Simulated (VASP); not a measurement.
```
BaHfO3
1.0
    4.15490     0.00000     0.00000
    0.00000     4.15490     0.00000
    0.00000     0.00000     4.15490
Ba Hf O
1 1 3
Direct
  0.00000   0.00000   0.00000
  0.50000   0.50000   0.50000
  0.50000   0.00000   0.50000
  0.00000   0.50000   0.50000
  0.50000   0.50000   0.00000
```

Level of theory: PBEsol GGA with spin-orbit coupling, VASP's PBE PAW potentials (set 64) (plane waves; VASP). Run with 520 eV cut-off, 5×5×5 Γ-centred mesh, Gaussian smearing of 0.050 eV, potentials Ba_sv Hf_pv O.

### Question
The job: BaHfO$_{3}$ (cubic perovskite), 5 atoms, PBEsol+SOC, static run followed by bands along a high-symmetry path (six segments of 8 k-points each), 520 eV, 5×5×5 Γ-centred mesh. Roughly how much core time does it take on a busy server core?

### Answer
About 3 core-minutes (one run on a shared machine, a rough figure). The self-consistent part had 10 irreducible k-points, 46 bands, up to 3894 plane-wave coefficients per band (both spinor components counted) and 15 electronic steps. The k-points of the band path add to the time.

The compound is BaHfO3 in the cubic perovskite structure. It was relaxed first.
